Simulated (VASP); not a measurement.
Here is the system:

```yaml
crystal:
  lattice:
    - [0.00000, 2.17000, 2.17000]
    - [2.17000, 0.00000, 2.17000]
    - [2.17000, 2.17000, 0.00000]
  atoms:
    - { symbol: Be, position: [0.25000, 0.25000, 0.25000] }
    - { symbol: Be, position: [0.75000, 0.75000, 0.75000] }
    - { symbol: C, position: [0.00000, 0.00000, 0.00000] }
```

Computed with PBE GGA, VASP's PBE PAW potentials (set 64) (plane waves; VASP). Numerical set-up: 520 eV cut-off, 8×8×8 Γ-centred mesh, second-order Methfessel-Paxton smearing of 0.30 eV, potentials Be C.

### Question
Give the stress tensor in GPa (positive for a compressed cell).

### Answer

```
-1.20   0.00   0.00
 0.00  -1.20   0.00
 0.00   0.00  -1.20
```
The pressure is its mean diagonal, -1.20 GPa.

The compound is Be2C in the antifluorite structure. The cell was not relaxed at this level. The run is one of a series of settings (ISMEAR = 2, SIGMA = 0.3 against the base run), some of them coarse on purpose.
